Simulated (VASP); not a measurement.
WS₂ in VASP 6.6.1, single-point calculation

INCAR

```
ENCUT = 520
ISIF = 2
NBANDS = 20
GGA = PS
SIGMA = 0.02
LASPH = .TRUE.
LWAVE = .FALSE.
NELM = 60
LREAL = .FALSE.
EDIFF = 1E-7
ISMEAR = -1
PREC = Accurate
IBRION = -1
LCHARG = .FALSE.
NSW = 0
```

KPOINTS

```
KPOINTS created by Atomic Simulation Environment
0
Gamma
6 6 2
0 0 0
```

POSCAR

```
W  S
 1.0000000000000000
     6.1014799999999996    0.0000000000000000    0.0000000000000000
    -3.0507399999999998    5.2840400000000001   -0.0000000000000000
     0.0000000000000000   -0.0000000000000000   11.3263499999999997
 W   S
   1   2
Cartesian
 -0.0000000000000000  0.0000000000000000 -0.0000000000000000
  0.0000000000000002  3.5226933333333323  2.9072843437895322
  3.0507399999999998  1.7613466666666662  8.4190656562104671
```

The recommended PBE PAW datasets give the neutral cell 26 valence electrons.

Command

```
mpirun -np 1 vasp_std
```

How does this run end, and what does it give?

It converged. Results: gap between bands v and c on the k mesh -0.01 eV (bands overlap: a metal); least direct gap on the k mesh 0.00 eV; pressure -2.0 GPa; largest force 0.96 eV/Å. Band v is the last that the valence electrons fill when counted band by band, and c is the next.

OSZICAR

```
N       E                     dE             d eps       ncg     rms          rms(c)
DAV:   1     0.129234588822E+03    0.12923E+03   -0.10328E+04   680   0.983E+02
DAV:   2     0.194682379848E+01   -0.12729E+03   -0.12371E+03   788   0.197E+02
DAV:   3    -0.158742957803E+02   -0.17821E+02   -0.17666E+02   712   0.599E+01
DAV:   4    -0.163216682770E+02   -0.44737E+00   -0.44339E+00   632   0.110E+01
DAV:   5    -0.163319222852E+02   -0.10254E-01   -0.10250E-01   728   0.183E+00    0.147E+01
DAV:   6    -0.481003331402E+02   -0.31768E+02   -0.40882E+02   604   0.258E+01    0.319E+01
DAV:   7    -0.388540273662E+01    0.44215E+02   -0.52225E+01   588   0.284E+01    0.659E+00
DAV:   8    -0.496539157364E+01   -0.10800E+01   -0.14868E+01   568   0.589E+00    0.181E+01
DAV:   9    -0.805904123440E+01   -0.30936E+01   -0.75197E+01   576   0.721E+00    0.131E+01
DAV:  10    -0.397162057762E+01    0.40874E+01   -0.17806E+00   560   0.371E+00    0.421E+00
...
DAV:  22    -0.387938193836E+01    0.20642E-02   -0.11110E-02   616   0.809E-02    0.310E-02
DAV:  23    -0.387939546174E+01   -0.13523E-04   -0.14971E-04   640   0.266E-02    0.630E-02
DAV:  24    -0.387940659155E+01   -0.11130E-04   -0.13632E-05   592   0.947E-03    0.784E-02
DAV:  25    -0.387938137538E+01    0.25216E-04   -0.94900E-05   608   0.111E-02    0.101E-02
DAV:  26    -0.387938516129E+01   -0.37859E-05   -0.11360E-05   592   0.464E-03    0.323E-02
DAV:  27    -0.387938181606E+01    0.33452E-05   -0.58514E-06   440   0.221E-03    0.153E-02
DAV:  28    -0.387938092033E+01    0.89572E-06   -0.21191E-06   396   0.176E-03    0.500E-03
DAV:  29    -0.387938077844E+01    0.14189E-06   -0.52023E-07   292   0.955E-04    0.268E-04
DAV:  30    -0.387938075908E+01    0.19362E-07   -0.20418E-08   280   0.421E-04
   1 F= -.38793808E+01 E0= -.38455148E+01  d E =-.677319E-01
```

Standard output (part)

```
POSCAR found type information on POSCAR W S
 POSCAR found :  2 types and       3 ions
 LDA part: xc-table for (Slater+PW92), standard interpolation
 POSCAR, INCAR and KPOINTS ok, starting setup
 WAVECAR not read
 entering main loop
```

These settings aren't sound, so the numbers aren't properties of the crystal.

The fault: cell typed in bohr.

On sound settings PBEsol gives a gap of -1.40 eV on its mesh and a pressure of -1.9 GPa for the intended cell.

Time and hardware: the VASP run behind this (3 atoms in its input) took 95 s (wall time) on one MPI rank of Intel Xeon 6975P-C. The host was shared, so the time is rough.
